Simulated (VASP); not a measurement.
All values below come from PBEsol GGA, VASP's PBE PAW potentials (set 64) (plane waves; VASP).

VASP input:

**INCAR**
```
ALGO=Normal
EDIFF=1E-7
ENCUT=400
GGA=PS
ICHARG=11
ISMEAR=0
LASPH=.TRUE.
LCHARG=.FALSE.
LORBIT=11
LREAL=.FALSE.
LWAVE=.FALSE.
NELM=100
PREC=Accurate
SIGMA=0.05
SYSTEM=MgS
```

POSCAR:
```
MgS
1
    0.0000000000     2.8246595874     2.8246595874
    2.8246595874    -0.0000000000     2.8246595874
    2.8246595874     2.8246595874    -0.0000000000
Mg S
1 1
Direct
  0.0000000000   0.0000000000   0.0000000000
  0.2500000000   0.2500000000   0.2500000000
```

File KPOINTS:
```
k-points along high-symmetry lines
15
Line-mode
Reciprocal
  0.000000   0.000000   0.000000 ! GAMMA
 -0.500000  -0.500000   0.000000 ! X

 -0.500000  -0.500000   0.000000 ! X
 -0.375000  -0.375000   0.250000 ! U

 -0.375000  -0.000000   0.375000 ! K
  0.000000   0.000000   0.000000 ! GAMMA

  0.000000   0.000000   0.000000 ! GAMMA
  0.000000   0.000000   0.500000 ! L

  0.000000   0.000000   0.500000 ! L
 -0.500000  -0.250000   0.250000 ! W

 -0.500000  -0.250000   0.250000 ! W
 -0.500000  -0.500000   0.000000 ! X
```

POTCAR, in this order: Mg S (PBE.64 set). Program: vasp_std. Read from the step before: CHGCAR.

The run wrote:

OSZICAR:
```
       N       E                     dE             d eps       ncg     rms          rms(c)
DAV:   1     0.184808178790E+02    0.18481E+02   -0.30461E+03  1488   0.625E+02
DAV:   2    -0.733225358076E+01   -0.25813E+02   -0.24334E+02  1920   0.914E+01
DAV:   3    -0.829877795502E+01   -0.96652E+00   -0.96652E+00  1760   0.241E+01
DAV:   4    -0.830370236262E+01   -0.49244E-02   -0.49244E-02  2408   0.194E+00
DAV:   5    -0.830370757091E+01   -0.52083E-05   -0.52083E-05  1848   0.489E-02
DAV:   6    -0.830370758942E+01   -0.18516E-07   -0.18516E-07  2304   0.303E-03
   1 F= -.83037076E+01 E0= -.83037076E+01  d E =-.314093E-17
```

**OUTCAR**
```
 val. band max:        1.0430803512   @ k =   0.0000   0.0000   0.0000

 cond. band min:       4.3711476998   @ k =   0.0000   0.0000   0.0000



 k-point     1 :       0.0000    0.0000    0.0000
  band No.  band energies     occupation
      1     -10.2487      2.00000
      2       1.0431      2.00000
      3       1.0431      2.00000
      4       1.0431      2.00000
      5       4.3711      0.00000
      6       8.9326      0.00000
      7       8.9326      0.00000
      8       8.9326      0.00000

 k-point     2 :      -0.0357   -0.0357    0.0000
  band No.  band energies     occupation
      1     -10.2387      2.00000
      2       0.9687      2.00000
      3       1.0266      2.00000
      4       1.0266      2.00000
      5       4.4650      0.00000
      6       8.8792      0.00000
      7       8.9690      0.00000
      8       8.9690      0.00000

 k-point     3 :      -0.0714   -0.0714    0.0000
  band No.  band energies     occupation
      1     -10.2087      2.00000
      2       0.7693      2.00000
      3       0.9787      2.00000
      4       0.9787      2.00000
      5       4.7199      0.00000
      6       8.7295      0.00000
      7       9.0765      0.00000
      8       9.0765      0.00000

 k-point     4 :      -0.1071   -0.1071    0.0000
  band No.  band energies     occupation
      1     -10.1600      2.00000
      2       0.4929      2.00000
      3       0.9035      2.00000
      4       0.9035      2.00000
      5       5.0774      0.00000
      6       8.5090      0.00000
      7       9.2507      0.00000
      8       9.2507      0.00000

 k-point     5 :      -0.1429   -0.1429    0.0000
  band No.  band energies     occupation
      1     -10.0940      2.00000
      2       0.1808      2.00000
      3       0.8071      2.00000
      4       0.8071      2.00000
      5       5.4730      0.00000
      6       8.2476      0.00000
      7       9.4850      0.00000
      8       9.4850      0.00000
...
```

The density is held fixed in this step, so its total energy and stress have no physical meaning.

The structure was generated: MgS was put into the zinc blende type (F-43m), which need not be its known phase. It was relaxed first.
